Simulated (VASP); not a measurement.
```yaml
crystal:
  lattice:
    - [0.00000, 3.10125, 3.08074]
    - [3.11287, 0.00000, 3.08074]
    - [3.11287, 3.10125, 0.00000]
  atoms:
    - { symbol: Ga, position: [0.00000, 0.00000, 0.00000] }
    - { symbol: Sb, position: [0.24258, 0.25742, 0.25742] }
```

The base run (VASP): PBE GGA, plane waves, VASP's PBE PAW potentials (set 64). Numerical set-up: 400 eV cut-off, 7×7×7 Γ-centred mesh, Gaussian smearing of 0.050 eV, potentials Ga_d Sb.

One setting is varied; ΔE counts from the most expensive setting. The base run took about 30 core-seconds. The timings are rough (shared machines, no repeats); factors under 2 mean little.

Pressures at a finite cut-off, here 400 eV, hold a Pulay part, which wasn't tested here.

| setting | cost over the base run | electronic steps | ΔE (meV/atom) | pressure (GPa) |
|---|---|---|---|---|
| KPOINTS 1×1×1 Γ-centred mesh | about 1/8 | 19 | 7978.7 | 71.10 |
| KPOINTS 4×4×4 Γ-centred mesh | about 1/3 | 13 | 92.2 | 1.03 |
| base run | reference | 13 | 6.7 | 0.39 |
| KPOINTS 8×8×8 Γ-centred mesh | within a factor of 2 | 13 | 3.2 | 0.36 |
| KPOINTS 9×9×9 Γ-centred mesh | within a factor of 2 | 13 | 1.5 | 0.35 |
| KPOINTS 11×11×11 Γ-centred mesh | about 3 times | 13 | 0.2 | 0.35 |
| KPOINTS 12×12×12 Γ-centred mesh | about 4 times | 13 | 0.0 | 0.34 |

Left out are runs that failed, have no time on record or changed the cell.

The compound is GaSb in the zinc blende structure. The cell was not relaxed at this level, it is distorted from the ideal structure.
